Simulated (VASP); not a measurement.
An input for Quantum ESPRESSO's pw.x (written as the equivalent of a VASP run, and not itself run):

```
&CONTROL
  calculation = 'scf'
  pseudo_dir = './pseudo'
  outdir = './out'
  tprnfor = .true.
  tstress = .true.
/
&SYSTEM
  ibrav = 0
  nat = 3
  ntyp = 2
  ecutwfc = 74
  occupations = 'smearing'
  smearing = 'fermi-dirac'
  degauss = 0.003675
  input_dft = 'pbe'
/
&ELECTRONS
  conv_thr = 7.3e-08
  electron_maxstep = 100
/
ATOMIC_SPECIES
  W 183.840 W.upf
  S 32.060 S.upf
CELL_PARAMETERS angstrom
     3.5895320    0.0000000    0.0000000
    -1.7947660    3.1086260    0.0000000
     0.0000000    0.0000000   16.9184800
ATOMIC_POSITIONS crystal
  W    0.0000000  0.0000000  0.5000000
  S    0.3333330  0.6666670  0.5862510
  S    0.6666670  0.3333330  0.4137490
K_POINTS automatic
  7 7 1 0 0 0
```

Q: Write the VASP files for the same calculation (PBE).

A: One answer among several that fit: 
**INCAR**
```
SYSTEM = WS2
PREC = Accurate
ENCUT = 300
EDIFF = 1E-6
NELM = 100
ALGO = Normal
LREAL = .FALSE.
LASPH = .TRUE.
ISMEAR = -1
SIGMA = 0.05
GGA = PE
LMAXMIX = 6
LWAVE = .FALSE.
LCHARG = .FALSE.
ISIF = 2
```

### KPOINTS
```
Automatic mesh
0
Gamma
7 7 1
0 0 0
```

POSCAR:
```
WS2
3.5895320
  1.0000000000   0.0000000000   0.0000000000
 -0.5000000000   0.8660254317   0.0000000000
  0.0000000000   0.0000000000   4.7132829572
W S
1 2
Cart
  0.0000000000   0.0000000000   2.3566414786
 -0.0000005000   0.5773505765   2.7631668470
  0.5000005000   0.2886748552   1.9501161103
```

POTCAR, in this order: W_sv S (PBE.64 set). Program: vasp_std.

What does not carry over: the potentials are each code's own (VASP's PAW set, PseudoDojo norm-conserving files in pw.x), so ENCUT and ecutwfc are chosen apart and not converted; conv_thr bounds pw.x's estimated SCF error, while EDIFF bounds the energy change between steps.

The cell is a sheet with vacuum, built from a generated structure.
